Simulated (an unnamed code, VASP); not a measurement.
# Cross-check of Cs2MoF4 between VASP and the unnamed code, part 2 of 2

Aim: how closely do two programs agree when they are given the same cell, functional and k mesh? The cell is generated by rule, not measured, and may not be a known phase. The two relaxations start from unlike cells of this crystal (the structure described is the unnamed code's start), so only their ends are compared.

VASP 6.6.1 and the unnamed code.

So far: Set-up; VASP: relaxation of cell and atoms, LDA.

The structure was built from a prototype and need not be the compound's stable phase.

### 3. The unnamed code: relaxation of cell and atoms, LDA

Level of this step: the unnamed code beside VASP: Kohn-Sham DFT, plane waves, LDA (unnamed code).

The unnamed code runs on its default PAW (the set named soft_2) files.

Its own start cell and the same functional (in two slightly different forms), mesh and smearing now go to the unnamed code, which takes its cutoff from its data sets.

File input.yaml:

```yaml
crystal:
  lattice:
    - [-2.1854, 2.1854, 7.21182]
    - [2.1854, -2.1854, 7.21182]
    - [2.1854, 2.1854, -7.21182]
  atoms:
    - { symbol: Cs, position: [0.355, 0.355, 0.0] }
    - { symbol: Cs, position: [0.645, 0.645, 0.0] }
    - { symbol: Mo, position: [0.0, 0.0, 0.0] }
    - { symbol: F, position: [0.0, 0.5, 0.5] }
    - { symbol: F, position: [0.5, 0.0, 0.5] }
    - { symbol: F, position: [0.1545454545, 0.1545454545, 0.0] }
    - { symbol: F, position: [0.8454545455, 0.8454545455, 0.0] }
kpoints:
  mp_grid: { grid: [8, 8, 8] }
hamiltonian:
  xc: lda
scf:
  occupations: { method: fermi_dirac, width: 0.02 }
relax:
  f_tol: 0.01
  max_steps: 80
  cell: {}
```

Started as:

```
$ dft run input.yaml --threads 4 --pin off --max-ram 14745MiB --backend cpu --events-out ev --progress --plain --runs-dir out
```

Numbers of over 12 decimals in the logs are rounded to 6 here.

The log of the run:

```text
basis.fft_grid_basis auto: the FFT boxes are laid along the combinations [[1, 0, 1], [0, 1, 1], [0, 0, 1]] of the cell's own vectors, 4.371, 4.371 and 7.846 Å long. The dense box has 30×30×54 points. Along the cell's own vectors, as sized, it would have 54×54×54, 3.24 times as many. Of the 16 symmetry operations that the crystal satisfies within crystal.symmetry.tolerance (time reversal apart; of a slab, those that k [...]
Engine: dft, aarch64-unknown-linux-gnu
Pseudopotentials: kind: paw
Pseudopotential: Cs, paw, valence charge 9, recommended cutoff 420 eV (normal), Cs.paw
Pseudopotential: Mo, paw, valence charge 14, recommended cutoff 420 eV (normal), Mo.paw
Pseudopotential: F, paw, valence charge 7, recommended cutoff 420 eV (normal), F.paw
Functional definition: SPW92
  exchange = slater_x
  correlation = pw_c
Crystal: 7 atoms, lattice volume = 137.774 Å³
Basis set: ecut = 420 eV, 2713 PW (Γ), FFT grids on a1+a3, a2+a3, a3
Bands: 37, of which v1, the nominal top of the filled ones, is band 30 counted from 1 (29 counted from 0)
Symmetry: 16 space group operations
Space group: I4/mmm (ITA 139), of the structure as read, at distance tolerance 5.2e-5 Å
k-points: 59 of 512
Non-local potential: Cs, projectors of the file, l = 0: 3, l = 1: 2, l = 2: 2, l = 3: 2
Non-local potential: Mo, projectors of the file, l = 0: 3, l = 1: 2, l = 2: 2, l = 3: 1
Non-local potential: F, projectors of the file, l = 0: 2, l = 1: 2, l = 2: 1
PAW form: soft (Blöchl's): semilocal exchange-correlation on the pseudo side does not see the compensation charge
PAW frozen core: Cs, regenerated for the run's functional, and the local potential with it (the file was generated under x = pbe(κ = 0.804, μ = 0.219515), c = pbe(β = 0.066725))
PAW frozen core: Mo, regenerated for the run's functional, and the local potential with it (the file was generated under x = pbe(κ = 0.804, μ = 0.219515), c = pbe(β = 0.066725))
PAW frozen core: F, regenerated for the run's functional, and the local potential with it (the file was generated under x = pbe(κ = 0.804, μ = 0.219515), c = pbe(β = 0.066725))
PAW one-centre angular grid: Cs, 194 points (default); XC on 64 Gauss nodes
PAW one-centre angular grid: Mo, 590 points (default); XC on 64 Gauss nodes
PAW one-centre angular grid: F, 110 points (default); XC on 64 Gauss nodes
Initial density: superposition of atomic densities (neutral atoms: chi_scale 0, normalization atom), corrected by the library's trained network
Initial wavefunctions: pseudopotential atomic-orbital guess
Functional: x = slater, c = lda
SCF iter   1: F=—  HF=-19031.113703 eV  |F-HF|=—  |Δ(HF+E_count)|=         —  Δρ=1.75e-2  dr2=2.92e-1  ethr=1.77e-3  ⟨swp⟩=6.5  Hψ=9062  notcnv=0
preconditioner: auto → LDOS  [metal: Δε(μ)=0.002 eV  Ē_g=9.190 eV  σ=0.020 eV  W_gap=0.03  n_scr=32 (ndim 8)  ℏωp=20.0 eV  f_vac=0.070  D(μ)=4.09/eV (n_scr^D=32)  β→1.0]
SCF iter   2: F=—  HF=-19031.164679 eV  |F-HF|=—  |Δ(HF+E_count)|=   5.10e-2  Δρ=2.33e-2  dr2=4.59e-1  ethr=4.87e-4  ⟨swp⟩=2.5  Hψ=4562  notcnv=0  defer=95
SCF iter   3: F=—  HF=-19031.045718 eV  |F-HF|=—  |Δ(HF+E_count)|=   1.19e-1  Δρ=5.15e-3  dr2=2.83e-2  ethr=4.87e-4  ⟨swp⟩=2.0  Hψ=3822  notcnv=0  defer=95
SCF iter   4: F=—  HF=-19031.039187 eV  |F-HF|=—  |Δ(HF+E_count)|=   6.53e-3  Δρ=1.95e-3  dr2=4.14e-3  ethr=4.72e-5  ⟨swp⟩=2.1  Hψ=3434  notcnv=0  defer=97
SCF iter   5: F=—  HF=-19031.038473 eV  |F-HF|=—  |Δ(HF+E_count)|=   7.14e-4  Δρ=1.03e-3  dr2=1.58e-3  ethr=6.89e-6  ⟨swp⟩=2.4  Hψ=3494  notcnv=0  defer=97
SCF iter   6: F=—  HF=-19031.038131 eV  |F-HF|=—  |Δ(HF+E_count)|=   3.42e-4  Δρ=4.61e-4  dr2=3.60e-4  ethr=2.63e-6  ⟨swp⟩=2.2  Hψ=2659  notcnv=0  defer=97
SCF iter   7: F=—  HF=-19031.038057 eV  |F-HF|=—  |Δ(HF+E_count)|=   7.46e-5  Δρ=2.03e-4  dr2=7.70e-5  ethr=6.00e-7  ⟨swp⟩=2.3  Hψ=2806  notcnv=0  defer=97
SCF iter   8: F=—  HF=-19031.038038 eV  |F-HF|=—  |Δ(HF+E_count)|=   1.83e-5  Δρ=7.08e-5  dr2=8.53e-6  ethr=1.28e-7  ⟨swp⟩=2.0  Hψ=3253  notcnv=0  defer=97
SCF iter   9: F=—  HF=-19031.038036 eV  |F-HF|=—  |Δ(HF+E_count)|=   2.44e-6  Δρ=1.17e-5  dr2=1.13e-7  ethr=1.42e-8  ⟨swp⟩=2.0  Hψ=3296  notcnv=0  defer=97
SCF iter  10: F=-19031.038036 eV  HF=-19031.038036 eV  |F-HF|=4.84e-10  |Δ(HF+E_count)|=   8.32e-9  Δρ=2.45e-6  dr2=4.43e-9  ethr=1.67e-10  ⟨swp⟩=4.0  Hψ=7437  notcnv=0
SCF 1 converged in 10 iterations: F = -19031.038036 eV  dr2 = 4.43e-9
  greatest PAW one-centre occupation: 0.999 electrons in one spin orbital (limit 2), on the Mo atom at site 2 (counted from 0), in its partial waves of l = 0
[...]
SCF iter   8: F=—  HF=-19031.418554 eV  |F-HF|=—  |Δ(HF+E_count)|=  5.17e-10  Δρ=6.52e-7  dr2=5.37e-10  ethr=5.50e-12  ⟨swp⟩=1.9  Hψ=2314  notcnv=0
SCF iter   9: F=-19031.418554 eV  HF=-19031.418554 eV  |F-HF|=5.09e-11  |Δ(HF+E_count)|=  1.27e-10  Δρ=2.09e-7  dr2=6.62e-11  ethr=1.00e-12  ⟨swp⟩=2.7  Hψ=8293  notcnv=0
SCF 5 converged in 9 iterations: F = -19031.418554 eV  dr2 = 6.62e-11
relax step   5: F+E_penalty+E_count = -19031.41855395 eV  Δ(F+E_penalty+E_count) = +2.253e-2 eV  max|allowed force component| = 6.264e-3 eV/Å  Δτ_max = 0.0000 Å  P = -0.363 GPa  Ω = 125.661 Å³  stress off target by 3.89e-1 GPa  SCF on the basis re-selected at this cell (its energy is not comparable with the rows above)  (9 SCF iters)
[...]
relax step   6: F+E_penalty+E_count = -19031.42127674 eV  Δ(F+E_penalty+E_count) = -2.723e-3 eV  max|allowed force component| = 4.560e-3 eV/Å  Δτ_max = 0.0032 Å  P = -0.041 GPa  Ω = 125.052 Å³  energy of the carried Pulay correction = +2.030e-3 eV  (6 SCF iters, dr2 threshold 3.78e-7 eV, accepted)
[...]
relax step   7: F+E_penalty+E_count = -19031.42154642 eV  Δ(F+E_penalty+E_count) = -2.697e-4 eV  max|allowed force component| = 2.939e-3 eV/Å  Δτ_max = 0.0011 Å  P = -0.000 GPa  Ω = 124.987 Å³  energy of the carried Pulay correction = +2.251e-3 eV  (7 SCF iters, dr2 threshold 1.73e-8 eV, accepted)
[...]
relax step   8: F+E_penalty+E_count = -19031.41938689 eV  Δ(F+E_penalty+E_count) = +2.160e-3 eV  max|allowed force component| = 2.845e-3 eV/Å  Δτ_max = 0.0000 Å  P = -0.023 GPa  Ω = 124.987 Å³  stress off target by 3.36e-2 GPa  SCF on the basis re-selected at this cell (its energy is not comparable with the rows above)  (7 SCF iters)
basis re-selected at this cell: Δ(F+E_penalty+E_count) = +2.160e-3 eV, ΔP = -0.023 GPa vs the last step (what re-selecting the basis moved, of the pressure what is left beyond the Pulay correction that the steps carried, after the strain that the cell walked since its last selection, with what the two solves' SCF thresholds leave and, on support functions, any second-order correction that the steps lacked; it is no m [...]
SCF converged after 7 iterations
Free energy (F): -19031.419387 eV
Harris-Foulkes:  -19031.419387 eV  (|F-HF|=7.28e-12)
Internal energy: -19031.413172 eV  (E = F + TS)
E sigma→0 (E₀):  -19031.416279 eV
Entropy (-TS):   -0.006215 eV (-0.888 meV/atom)
Fermi energy:    10.643564 eV
--- Per-component energies (eV) ---
  E_band       = -304.376939
  E_kinetic    = 1554.788840
  E_local      = -5054.269225  (includes V_loc(G=0)·N_el)
  E_nonlocal   = 520.535721
  E_hartree    = 2012.616082
  E_xc         = -841.769774
  E_vxc        = -888.067781  (∫ρ·V_xc dr)
  E_paw        = -13646.162751  (= ΣΔE_a)
  E_vpaw       = -462.604612  (= ΣTr[D̂ρ^β])
  E_aug_tail   = 0.007971  (compensation charges beyond the density's cutoff)
  E_ewald      = -3578.626972
  E_core_change = 1.466936  (= ΣΔE_core)
  E_smearing   = -0.006215  (= −TS)
  E_closure    = 0.000000  (closes the sum)
  Σ components = -19031.419387   (vs F -19031.419387, Δ=0.00e0)
--- Forces (eV/Å), atoms counted from 1 ---
  atom   1  Cs     0.00000000    -0.00000000    -0.00066113
  atom   2  Cs     0.00000000     0.00000000     0.00066113
  atom   3  Mo     0.00000000     0.00000000     0.00000000
  atom   4  F      0.00000000     0.00000000     0.00000000
  atom   5  F      0.00000000     0.00000000     0.00000000
  atom   6  F     -0.00000000     0.00000000     0.00284464
  atom   7  F      0.00000000     0.00000000    -0.00284464
  max |Σ_I F_I| component: 3.25e-19 eV/Å
--- Stress (GPa, compression-positive) ---
       -0.033593      -0.000000       0.000000
       -0.000000      -0.033593       0.000000
        0.000000       0.000000      -0.001606
  P = ⅓ Tr σ = -0.0229 GPa (-0.229 kbar)
--- Relaxed structure (6 steps of the walk, 6 accepted, 2 SCFs on fresh bases) ---
  F+E_penalty+E_count = -19031.41938689 eV   max|allowed force component| = 2.845e-3 eV/Å   (the final SCF, on the basis selected at the relaxed cell)
  cell:  # Å, volume = 124.9866 Å³
    - [-2.090173, 2.090173, 7.152191]
    - [2.090173, -2.090173, 7.152191]
    - [2.090173, 2.090173, -7.152191]
  atoms:
    - { symbol: Cs, position: [0.352360, 0.352360, 0] }
    - { symbol: Cs, position: [0.647640, 0.647640, 0] }
    - { symbol: Mo, position: [0, 0, 0] }
    - { symbol: F, position: [0, 0.5, 0.5] }
    - { symbol: F, position: [0.5, 0, 0.5] }
    - { symbol: F, position: [0.148385, 0.148385, 0] }
    - { symbol: F, position: [0.851615, 0.851615, 0] }
```

It took 36 s on 4 threads of Arm Neoverse V1, shared host; peak memory 0.6 GiB.

### 4. Side by side

Known differences besides the potentials themselves: the cutoff is 420 eV in the unnamed code and 600 eV in VASP; VASP's log shows a relativistic correction to its local exchange, the unnamed code's none; the unnamed code adds a Pulay correction to the stress that steers its cell, VASP none. Total energies have different zeros and are not compared.

The two programs side by side:

```csv
quantity,unnamed code,VASP,difference
volume (Å³),124.99,125.18,-0.15 %
"edge a after relaxation, in the typed setting (Å)",7.739,7.739,+0.01 %
```

### 5. Summary of results

| Property | Result |
| --- | --- |
| difference in volume (relaxation of cell and atoms, LDA) | -0.15 % |

What this shows: The difference in volume is -0.15 % (relaxation of cell and atoms, LDA), within the 1.2 % picked in this series as the mark of a large difference, as far as the stopping tolerances let one tell. How closely two codes agree says nothing of how well the functional describes the real material.

[Lines on the potential files, build, host, timing and source positions are cut from VASP's logs without a mark.]

[Logs are printed without paths, hosts, clocks, repeated set-up lines and the standing remarks that a program may print on its own settings, such as how far it seeks lower states.]

[Hosts, paths, dates, database ids (printed as entryN), source tags and the programs' standing remarks are cut or masked in the printed files.]

[VASP runs that did not converge can be left out without a line of their own.]
